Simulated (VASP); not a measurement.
# Ti2Zn (I4/mmm) in VASP: single point with PBEsol

Aim: the single point of Ti2Zn with PBEsol.

Everything below comes from runs of VASP 6.6.1. Logs are shortened: lines on timing, memory, paths and dates and some standing lists are left out, and cuts for length are marked.

## 1. The cell of the first run

Symmetry: I4/mmm, No. 139, tetragonal system. Conventional cell: a = 2.964 Å, b = 2.964 Å, c = 10.717 Å, α = 90.00°, β = 90.00°, γ = 90.00°. Ti (site symmetry 4mm) has 5 Zn at 2.73 to 3.60 Å and 9 Ti at 2.79 to 3.51 Å within 3.7 Å. Within 3.7 Å of Zn (site symmetry 4/mmm) lie 10 Ti at 2.73 to 3.60 Å and 4 Zn at 2.96 Å.

## 2. Single point, PBEsol

File INCAR:

```
SYSTEM = Ti2Zn
  PREC = Accurate
  ENCUT = 520
  EDIFF = 1E-7
  ISMEAR = -1
  SIGMA = 0.05
  LREAL = .False.
  LASPH = .True.
  NELM = 80
  ALGO = Normal
  ISIF = 2
  LWAVE = .False.
  LCHARG = .False.
  GGA = PS
  NBANDS = 25
```

File KPOINTS:

```
regular mesh
0
Gamma
  17 17 17
  0 0 0
```

File POSCAR:

```
Ti2Zn
1.0
   -1.4818419010      1.4818419010      5.3582677622
    1.4818419010     -1.4818419010      5.3582677622
    1.4818419010      1.4818419010     -5.3582677622
Ti Zn
2 1
Direct
    0.6638136277      0.6638136277      0.0000000000
    0.3361863723      0.3361863723      0.0000000000
    0.0000000000      0.0000000000      0.0000000000
```

Potentials or basis: VASP PAW PBE potentials, release 64 (Ti_sv, Zn).

Launch:

```sh
cat potpaw_PBE.64/Ti_sv/POTCAR potpaw_PBE.64/Zn/POTCAR > POTCAR
mpirun -np 1 vasp_std > vasp.out
```

OUTCAR:

```text
SYSTEM = Ti2Zn
   PREC = Accurate
   ENCUT = 520
   EDIFF = 1E-7
   ISMEAR = -1
   LREAL = .False.
   LASPH = .True.
   NELM = 80
   ISIF = 2
   GGA = PS

 ion  position               nearest neighbor table
   1  0.664  0.664  0.000-   3 2.73   3 2.73   3 2.73   3 2.73   2 2.79   2 2.79   2 2.79   2 2.79

   2  0.336  0.336  0.000-   3 2.73   3 2.73   3 2.73   3 2.73   1 2.79   1 2.79   1 2.79   1 2.79

   3  0.000  0.000  0.000-   1 2.73   1 2.73   1 2.73   2 2.73   1 2.73   2 2.73   2 2.73   2 2.73

  LATTYP: Found a body centered tetragonal cell.
 ALAT       =     2.9636838020
 C/A-ratio  =     3.6159510394

  Lattice vectors:

 A1 = (  -1.4818419010,   1.4818419010,   5.3582677622)
 A2 = (   1.4818419010,  -1.4818419010,   5.3582677622)
 A3 = (   1.4818419010,   1.4818419010,  -5.3582677622)

Analysis of symmetry for initial positions (statically):
=====================================================================
 Subroutine PRICEL returns:
 Original cell was already a primitive cell.

 Routine SETGRP: Setting up the symmetry group for a
 body centered tetragonal supercell.

 Subroutine GETGRP returns: Found 16 space group operations
 (whereof 16 operations were pure point group operations)
 out of a pool of 16 trial point group operations.

The static configuration has the point symmetry D_4h.

Analysis of symmetry for dynamics (positions and initial velocities):
=====================================================================
 Subroutine PRICEL returns:
 Original cell was already a primitive cell.

 Routine SETGRP: Setting up the symmetry group for a
 body centered tetragonal supercell.

 Subroutine GETGRP returns: Found 16 space group operations
 (whereof 16 operations were pure point group operations)
 out of a pool of 16 trial point group operations.

The dynamic configuration has the point symmetry D_4h.

 Subroutine INISYM returns: Found 16 space group operations
 (whereof 16 operations are pure point group operations),
 and found     1 'primitive' translations

----------------------------------------------------------------------------------------

                                     Primitive cell

  volume of cell :      47.0639

  direct lattice vectors                    reciprocal lattice vectors
    -1.481841901  1.481841901  5.358267762     0.000000000  0.337417912  0.093313739
     1.481841901 -1.481841901  5.358267762     0.337417912  0.000000000  0.093313739
     1.481841901  1.481841901 -5.358267762     0.337417912  0.337417912  0.000000000

  length of vectors
     5.753498436  5.753498436  5.753498436     0.350083277  0.350083277  0.477180987

  position of ions in fractional coordinates (direct lattice)
     0.663813628  0.663813628  0.000000000
     0.336186372  0.336186372  0.000000000
     0.000000000  0.000000000  0.000000000

  ion indices of the primitive-cell ions
   primitive index   ion index
                 1           1
                 2           2
                 3           3

----------------------------------------------------------------------------------------

 KPOINTS: regular mesh

Automatic generation of k-mesh.
 Grid dimensions read from file:
 generate k-points for:   17   17   17

 Generating k-lattice:

  Cartesian coordinates                     Fractional coordinates (reciprocal lattice)
     0.000000000  0.019848112  0.005489043     0.058823529  0.000000000 -0.000000000
     0.019848112  0.000000000  0.005489043     0.000000000  0.058823529 -0.000000000
     0.019848112  0.019848112  0.000000000     0.000000000  0.000000000  0.058823529

  Length of vectors
     0.020593134  0.020593134  0.028069470

  Shift w.r.t. Gamma in fractional coordinates (k-lattice)
     0.000000000  0.000000000  0.000000000

 Subroutine IBZKPT returns following result:
 ===========================================

 Found    405 irreducible k-points:

 Following reciprocal coordinates:
            Coordinates               Weight
  0.000000  0.000000  0.000000      1.000000
  0.058824  0.000000  0.000000      8.000000
  0.117647  0.000000 -0.000000      8.000000
  0.176471  0.000000 -0.000000      8.000000
  0.235294  0.000000 -0.000000      8.000000
  0.294118  0.000000 -0.000000      8.000000
[... 16 lines left out ...]
 -0.176471  0.058824  0.000000     16.000000
 -0.117647  0.058824  0.000000     16.000000
 [... further k-points ...]
   k-points           NKPTS =    405   k-points in BZ     NKDIM =    405   number of bands    NBANDS=     25
   number of dos      NEDOS =    301   number of ions     NIONS =      3
   total plane-waves  NPLWV = 110592
   dimension x,y,z NGX =    48 NGY =   48 NGZ =   48
   dimension x,y,z NGXF=    96 NGYF=   96 NGZF=   96
   ions per type =               2   1
   NGX,Y,Z   is equivalent  to a cutoff of  13.87, 13.87, 13.87 a.u.
   NGXF,Y,Z  is equivalent  to a cutoff of  27.74, 27.74, 27.74 a.u.
 SYSTEM =  Ti2Zn
   PREC   = accura    normal or accurate (medium, high low for compatibility)
   ISTART =      0    job   : 0-new  1-cont  2-samecut
   ICHARG =      2    charge: 1-file 2-atom 10-const
   ISPIN  =      1    spin polarized calculation?
   LNONCOLLINEAR =      F non collinear calculations
   LSORBIT =      F    spin-orbit coupling
   LASPH  =      T    aspherical Exc in radial PAW
   ENCUT  =  520.0 eV  38.22 Ry    6.18 a.u.  10.70 10.70 10.70*2*pi/ulx,y,z
   NELM   =     80;   NELMIN=  2; NELMDL= -5     # of ELM steps
   EDIFF  = 0.1E-06   stopping-criterion for ELM
   LREAL  =      F    real-space projection
   EDIFFG = 0.1E-05   stopping-criterion for IOM
   NSW    =      0    number of steps for IOM
   IBRION =     -1    ionic relax: 0-MD 1-quasi-New 2-CG
   NFREE  =      0    steps in history (QN), initial steepest desc. (CG)
   ISIF   =      2    stress and relaxation
   ISYM   =      2    0-nonsym 1-usesym 2-fastsym
   POTIM  = 0.5000    time-step for ionic-motion
   TEBEG  =    0.0;   TEEND  =   0.0 temperature during run
   PSTRESS=    0.0 pullay stress
   NELECT =      36.0000    total number of electrons
   NUPDOWN=      -1.0000    fix difference up-down
   EMIN   =  10.00;   EMAX   =-10.00  energy-range for DOS
   EFERMI =   0.00;   METHOD = LEGACY
   ISMEAR =    -1;   SIGMA  =   0.05  broadening in eV -4-tet -1-fermi 0-gaus
   EFERMI_NEDOS =   21; number of points for ismear=-14 and -15
   IALGO  =     38    algorithm
   IMIX   =      4    mixing-type and parameters
     AMIX     =   0.40;   BMIX     =  1.00
     AMIX_MAG =   1.60;   BMIX_MAG =  1.00
  volume/ion in A,a.u.               =      15.69       105.87
  Fermi-wavevector in a.u.,A,eV,Ry     =   1.497199  2.829296 30.498898  2.241606
  Thomas-Fermi vector in A             =   2.609118
   LORBIT       =      0    0 simple, 1 ext, 2 COOP (PROOUT), +10 PAW based schemes
   GGA     = PS    functional components
   LHFCALC =     F    Hartree Fock is set to
   AEXX    =    0.0000 exact exchange contribution
   IVDW    =     0    specifies the selected vdW correction
   LEPSILON=     F    determine dielectric tensor
   LRPA    =     F    only Hartree local field effects (RPA)
 non-spin polarized calculation
  energy-cutoff  :      520.00
  volume of cell :       47.06
 maximum number of plane-waves:      1304
 NGX is ok and might be reduce to    48
   NGX = 21   NGY = 21   NGZ = 21

 number of electron      36.0000004 magnetization

 Free energy of the ion-electron system (eV)
  ---------------------------------------------------
  ext. energy  EPLUGINS =         0.00000000
  ---------------------------------------------------
  free energy    TOTEN  =       -18.77268624 eV

  energy without entropy =      -18.74738079  energy(sigma->0) =      -18.76003351

 E-fermi :   6.9992     XC(G=0): -11.9662

 val. band max:        6.9978172780   @ k =  -0.1765   0.1765   0.1176
 cond. band min:       7.0012316765   @ k =  -0.3529   0.4118   0.2941
 fundamental gap:      0.0034143985
 Fermi energy:         6.9992381159

 k-point     1 :       0.0000    0.0000    0.0000
  band No.  band energies     occupation
      1     -49.6790      2.00000
      2     -49.5487      2.00000
      3     -26.1847      2.00000
      4     -25.8995      2.00000
      5     -25.8995      2.00000
      6     -25.7791      2.00000
[... 17 lines left out ...]
     24       9.1789      0.00000
     25       9.2001      0.00000

 k-point     2 :       0.0588    0.0000    0.0000
  band No.  band energies     occupation
      1     -49.6768      2.00000
      2     -49.5486      2.00000
      3     -26.1827      2.00000
      4     -25.9180      2.00000
      5     -25.8969      2.00000
      6     -25.7717      2.00000
[... 17 lines left out ...]
     24       9.4254      0.00000
     25       9.5606      0.00000

 k-point     3 :       0.1176    0.0000   -0.0000
  band No.  band energies     occupation
      1     -49.6703      2.00000
      2     -49.5487      2.00000
      3     -26.1776      2.00000
      4     -25.9626      2.00000
      5     -25.8893      2.00000
      6     -25.7590      2.00000
[... 17 lines left out ...]
     24       9.6292      0.00000
     25       9.9888      0.00000

 k-point     4 :       0.1765    0.0000   -0.0000
  band No.  band energies     occupation
      1     -49.6601      2.00000
      2     -49.5491      2.00000
      3     -26.1723      2.00000
      4     -26.0196      2.00000
      5     -25.8773      2.00000
      6     -25.7775      2.00000
[... 17 lines left out ...]
     24       9.7575      0.00000
     25       9.8880      0.00000
[... 477 lines left out ...]
 k-point    22 :      -0.2353    0.0588    0.0000
  band No.  band energies     occupation
      1     -49.6451      2.00000
      2     -49.5500      2.00000
      3     -26.1709      2.00000
      4     -26.0766      2.00000
      5     -25.8787      2.00000
      6     -25.8178      2.00000
[... 17 lines left out ...]
     24       9.7618      0.00000
     25      10.1309      0.00000

 k-point    23 :      -0.1765    0.0588    0.0000
  band No.  band energies     occupation
      1     -49.6581      2.00000
      2     -49.5488      2.00000
      3     -26.1715      2.00000
      4     -26.0162      2.00000
      5     -25.8944      2.00000
      6     -25.7797      2.00000
[... 17 lines left out ...]
     24       9.6312      0.00000
     25      10.0294      0.00000

 k-point    24 :      -0.1176    0.0588    0.0000
  band No.  band energies     occupation
      1     -49.6682      2.00000
      2     -49.5485      2.00000
      3     -26.1765      2.00000
      4     -25.9600      2.00000
      5     -25.9063      2.00000
      6     -25.7519      2.00000
[... 17 lines left out ...]
     24       9.4293      0.00000
     25       9.9965      0.00000

 [... further k-points ...]

------------------------ aborting loop because EDIFF is reached ----------------------------------------

  FORCE on cell =-STRESS in cart. coord.  units (eV):
  Direction    XX          YY          ZZ          XY          YZ          ZX
  --------------------------------------------------------------------------------------
  -------------------------------------------------------------------------------------
  Total        0.0021703      0.0021703      0.0195847      0.0000000     -0.0000000      0.0000000
  in kB        0.0738843      0.0738843      0.6667134      0.0000000     -0.0000000      0.0000000
  external PRESSURE =       0.2714940 kB  Pullay stress =       0.0000000 kB

 VOLUME and BASIS-vectors are now :
 -----------------------------------------------------------------------------
  energy-cutoff  :      520.00
  volume of cell :       47.06
      direct lattice vectors                 reciprocal lattice vectors
    -1.481841901  1.481841901  5.358267762     0.000000000  0.337417912  0.093313739
     1.481841901 -1.481841901  5.358267762     0.337417912  0.000000000  0.093313739
     1.481841901  1.481841901 -5.358267762     0.337417912  0.337417912  0.000000000

 POSITION                                       TOTAL-FORCE (eV/Angst)
 -----------------------------------------------------------------------------------
      0.00000      0.00000      7.11378        -0.000000     -0.000000      0.019155
      0.00000      0.00000      3.60275         0.000000      0.000000     -0.019155
      0.00000      0.00000      0.00000         0.000000      0.000000     -0.000000
 -----------------------------------------------------------------------------------
    total drift:                               -0.000000     -0.000000      0.000000

  FREE ENERGIE OF THE ION-ELECTRON SYSTEM (eV)
  ---------------------------------------------------
  free  energy   TOTEN  =       -18.7726862429 eV

  energy  without entropy=      -18.7473807870  energy(sigma->0) =      -18.76003351
```

Wall time 23 min (1 thread of Intel Xeon Platinum 8259CL at 2.50GHz (Skylake/Cascade Lake), shared host); peak memory 0.67 GiB.

Results:

```
Free energy            : -18.7727 eV
Pressure               : 0.0 GPa
Largest force          : 0.019 eV/Å
Band gap on the k mesh : zero (bands 18 and 19 overlap by 0.79 eV)
```

Forces in eV/Å, atoms in the order of the input:
```
Ti   0.000  0.000  0.019
Ti   0.000  0.000 -0.019
Zn   0.000  0.000  0.000
```

Levels at points of the mesh, in eV from the Fermi level:
```
           k point  band 15  band 16  band 17  band 18  band 19  band 20  band 21  band 22
(0.00, 0.00, 0.00)    -3.37    -1.85    -1.50     0.28     1.18     1.18     1.96     2.18
```

Caveat: the PAW data sets were made with another functional, which shifts forces and pressure a little.
